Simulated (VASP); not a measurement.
Consider the following.

```
CsBr
1.0
    4.38994     0.00000     0.00000
    0.00000     4.38994     0.00000
    0.00000     0.00000     4.38994
Cs Br
1 1
Direct
  0.00000   0.00000   0.00000
  0.50000   0.50000   0.50000
```

Computed with PBE GGA with D3 dispersion (Becke-Johnson damping), VASP's PBE PAW potentials (set 64) (plane waves; VASP). Settings: 520 eV cut-off, 6×6×6 Γ-centred mesh, Gaussian smearing of 0.050 eV, potentials Cs_sv Br.

**Question.** The job: CsBr (CsCl type), 2 atoms, PBE-D3(BJ), static run, 520 eV, 6×6×6 Γ-centred mesh. Roughly how much core time does it take on a busy server core?

**Answer.** About 30 core-seconds (one run on a shared machine, a rough figure). It had 20 irreducible k-points, 12 bands, up to 2301 plane waves and 13 electronic steps.

The compound is CsBr in the CsCl type structure. This cell is one point of a volume scan, at 1.06 of the reference volume.
